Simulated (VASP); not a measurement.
These are PBEsol GGA, VASP's PBE PAW potentials (set 64) (plane waves; VASP 6.6.1) values and carry that method's errors.

A VASP calculation is set up with these files.

POSCAR:
```
HRh
1.0
  0.0000000000   2.0124800000   2.0124800000
  2.0124800000   0.0000000000   2.0124800000
  2.0124800000   2.0124800000   0.0000000000
H Rh
1 1
Cart
  2.0124800000   2.0124800000   2.0124800000
  0.0000000000   0.0000000000   0.0000000000
```

File KPOINTS:
```
Automatic
0
Gamma
 14 14 14
```

**INCAR**
```
GGA  =  PS   # PBEsol
LWAVE  =  .FALSE.
EDIFF  =  1E-6   # SCF stop (eV)
LMAXMIX  =  4
ISMEAR  =  1
NSW  =  60
LASPH  =  .TRUE.
ALGO  =  Normal   # blocked Davidson
LREAL  =  .FALSE.   # projection in real space or not
SIGMA  =  0.1   # width (eV)
NELM  =  100   # most electronic steps
ISIF  =  3
SYSTEM  =  HRh
PREC  =  Accurate
IBRION  =  2   # conjugate gradients
EDIFFG  =  -0.01   # ionic stop
LORBIT  =  10
LCHARG  =  .FALSE.
ISPIN  =  2   # spin-polarised
ENCUT  =  400
```

POTCAR, in this order: H Rh_pv (PBE.64 set). Program: vasp_std. The INCAR's line for the spin-polarised start is left out here.

The resulting files:

OSZICAR:
```
       N       E                     dE             d eps       ncg     rms          rms(c)
DAV:   1     0.100852389221E+03    0.10085E+03   -0.83830E+03  5052   0.115E+03
DAV:   2    -0.104652265965E+02   -0.11132E+03   -0.10580E+03  5396   0.338E+02
DAV:   3    -0.119989710441E+02   -0.15337E+01   -0.15223E+01  5648   0.445E+01
DAV:   4    -0.120077758206E+02   -0.88048E-02   -0.88033E-02  5564   0.353E+00
DAV:   5    -0.120079111687E+02   -0.13535E-03   -0.13534E-03  5624   0.402E-01    0.128E+01
DAV:   6    -0.114576263104E+02    0.55028E+00   -0.13910E+00  5072   0.168E+01    0.463E+00
DAV:   7    -0.114524537135E+02    0.51726E-02   -0.28402E-02  5192   0.172E+00    0.259E+00
DAV:   8    -0.114495108839E+02    0.29428E-02   -0.49420E-03  5432   0.101E+00    0.562E-01
DAV:   9    -0.114513885794E+02   -0.18777E-02   -0.99085E-04  5232   0.463E-01    0.109E-01
DAV:  10    -0.114514774948E+02   -0.88915E-04   -0.92577E-05  5168   0.112E-01    0.853E-02
DAV:  11    -0.114515362893E+02   -0.58794E-04   -0.10970E-05  5728   0.433E-02    0.639E-02
DAV:  12    -0.114516673284E+02   -0.13104E-03   -0.10619E-04  5088   0.114E-01    0.373E-02
DAV:  13    -0.114517281818E+02   -0.60853E-04   -0.72507E-05  5228   0.913E-02    0.251E-02
DAV:  14    -0.114517538182E+02   -0.25636E-04   -0.34452E-05  5196   0.625E-02    0.161E-02
DAV:  15    -0.114517718057E+02   -0.17987E-04   -0.40203E-05  5140   0.687E-02    0.925E-03
DAV:  16    -0.114517800407E+02   -0.82350E-05   -0.26282E-05  5200   0.548E-02    0.498E-03
DAV:  17    -0.114517827802E+02   -0.27395E-05   -0.82583E-06  5476   0.304E-02    0.409E-03
DAV:  18    -0.114517844757E+02   -0.16955E-05   -0.11459E-05  5076   0.368E-02    0.205E-03
DAV:  19    -0.114517849058E+02   -0.43015E-06   -0.27157E-06  5028   0.172E-02
   1 F= -.11451785E+02 E0= -.11451576E+02  d E =-.114518E+02  mag=     0.0008
       N       E                     dE             d eps       ncg     rms          rms(c)
DAV:   1    -0.125767843777E+02   -0.11250E+01   -0.15800E+01  4992   0.617E+01    0.947E+00
DAV:   2    -0.114659343109E+02    0.11109E+01   -0.28019E+00  4992   0.249E+01    0.139E+00
DAV:   3    -0.114561331111E+02    0.98012E-02   -0.17459E-02  5168   0.156E+00    0.864E-01
DAV:   4    -0.114541686076E+02    0.19645E-02   -0.76972E-03  5088   0.838E-01    0.127E-01
DAV:   5    -0.114542434752E+02   -0.74868E-04   -0.36363E-04  5472   0.139E-01    0.810E-02
DAV:   6    -0.114542670886E+02   -0.23613E-04   -0.50703E-05  5184   0.814E-02    0.785E-03
DAV:   7    -0.114542667815E+02    0.30710E-06   -0.10561E-06  4852   0.125E-02
   2 F= -.11454267E+02 E0= -.11454140E+02  d E =-.248188E-02  mag=     0.0001
       N       E                     dE             d eps       ncg     rms          rms(c)
DAV:   1    -0.117144628104E+02   -0.26020E+00   -0.35725E+00  4992   0.303E+01    0.358E+00
DAV:   2    -0.114672090890E+02    0.24725E+00   -0.64973E-01  4992   0.118E+01    0.694E-01
DAV:   3    -0.114653714589E+02    0.18376E-02   -0.36159E-03  5144   0.648E-01    0.392E-01
DAV:   4    -0.114649163000E+02    0.45516E-03   -0.17113E-03  5088   0.387E-01    0.574E-02
DAV:   5    -0.114649331360E+02   -0.16836E-04   -0.86825E-05  5408   0.795E-02    0.299E-02
DAV:   6    -0.114649378779E+02   -0.47419E-05   -0.12803E-05  5192   0.402E-02    0.403E-03
DAV:   7    -0.114649376286E+02    0.24933E-06   -0.33340E-07  2820   0.628E-03
   3 F= -.11464938E+02 E0= -.11464773E+02  d E =-.131527E-01  mag=     0.0000
```

### OUTCAR
```
------------------------ aborting loop because EDIFF is reached ----------------------------------------
  FORCE on cell =-STRESS in cart. coord.  units (eV):
  Direction    XX          YY          ZZ          XY          YZ          ZX
  --------------------------------------------------------------------------------------
  Total       -0.0009671     -0.0009671     -0.0009671      0.0000000      0.0000000      0.0000000
  in kB       -0.0980986     -0.0980986     -0.0980986      0.0000000      0.0000000      0.0000000
  external PRESSURE =      -0.0980986 kB  Pullay stress =       0.0000000 kB
  volume of cell :       15.79
      direct lattice vectors                 reciprocal lattice vectors
    -0.000000000  1.991400116  1.991400116    -0.251079628  0.251079628  0.251079628
     1.991400116  0.000000000  1.991400116     0.251079628 -0.251079628  0.251079628
     1.991400116  1.991400116  0.000000000     0.251079628  0.251079628 -0.251079628
  FREE ENERGIE OF THE ION-ELECTRON SYSTEM (eV)
  ---------------------------------------------------
  free  energy   TOTEN  =       -11.4649376286 eV

  energy  without entropy=      -11.4644434116  energy(sigma->0) =      -11.46477289

 total charge

# of ion       s       p       d       tot
------------------------------------------
    1        0.462   0.037   0.000   0.499
    2        0.321   6.287   7.233  13.841
--------------------------------------------------
tot          0.783   6.323   7.233  14.339

 magnetization (x)

# of ion       s       p       d       tot
------------------------------------------
    1       -0.000  -0.000   0.000  -0.000
    2       -0.000  -0.000   0.000   0.000
--------------------------------------------------
tot         -0.000  -0.000   0.000   0.000

 reached required accuracy - stopping structural energy minimisation
```
(Selected blocks of OUTCAR.)

### CONTCAR
```
HRh
   1.00000000000000
    -0.0000000000000000    1.9914001159160486    1.9914001159160486
     1.9914001159160486    0.0000000000000000    1.9914001159160486
     1.9914001159160486    1.9914001159160486    0.0000000000000000
  H               Rh
     1     1
Direct
     0.5000000000000000    0.5000000000000000    0.5000000000000000
     0.0000000000000000    0.0000000000000000    0.0000000000000000
```

Energy and stress use the plane-wave basis of the starting cell. The run has a spin-polarised start.

The structure comes from a computed database's HRh entry (Fm-3m); how it stands against other phases isn't given here. This run relaxes it. Symmetry was kept, so distortions that lower it aren't found.
